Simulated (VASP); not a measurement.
```
SrBrF
1.0
    4.22572     0.00000     0.00000
    0.00000     4.22572     0.00000
    0.00000     0.00000     7.37210
Sr Br F
2 2 2
Cartesian
  0.00000   2.11286   6.01014
  2.11286   0.00000   1.36196
  2.11286   0.00000   4.78185
  0.00000   2.11286   2.59025
  2.11286   2.11286   0.00000
  0.00000   0.00000   0.00000
```

Level of theory: r2SCAN meta-GGA, VASP's PBE PAW potentials (set 64) (plane waves; VASP). Run with 520 eV cut-off, 7×7×4 Γ-centred mesh, Gaussian smearing of 0.010 eV, potentials Sr_sv Br F.

### Question
What does the run give for the energy per atom (σ→0), band gap (on the k-mesh) with the smallest direct gap where there is one?

### Answer

| Item | Result |
|---|---|
| band gap (on the k-mesh) | 5.82 eV |
| smallest direct gap (on the k-mesh) | 5.82 eV |
| energy per atom (σ→0) | -13.877 eV/atom |

The structure comes from a computed database's SrBrF entry (P4/nmm); how it stands against other phases isn't given here. It was relaxed first.
